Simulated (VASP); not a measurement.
Energy against volume of AlB₂ (AlB2 type). Level of theory: rev-vdW-DF2, VASP's PBE PAW potentials (set 64) (plane waves; VASP). Settings: 520 eV cut-off, 12×12×9 Γ-centred mesh, first-order Methfessel-Paxton smearing of 0.10 eV, potentials Al B.

Shape and ions are relaxed at each volume.

| V (Å³/atom) | E (eV/atom) |
|---|---|
| 8.048 | -5.02348 |
| 8.305 | -5.03779 |
| 8.561 | -5.04211 |
| 8.818 | -5.03838 |

### Question
Fit these four points and predict the energy of the run at 9.075 Å³/atom.

### Answer
A cubic in V^(−2/3), the third-order Birch-Murnaghan form, passes through the four points with V0 = 8.56 Å³/atom and B0 = 167 GPa, and gives -5.0281 eV/atom there. The run gave -5.0276 eV/atom, +0.5 meV/atom from the fit; all five points give B0 = 171 GPa.

The compound is AlB2 in the AlB2 type structure. It was relaxed first.
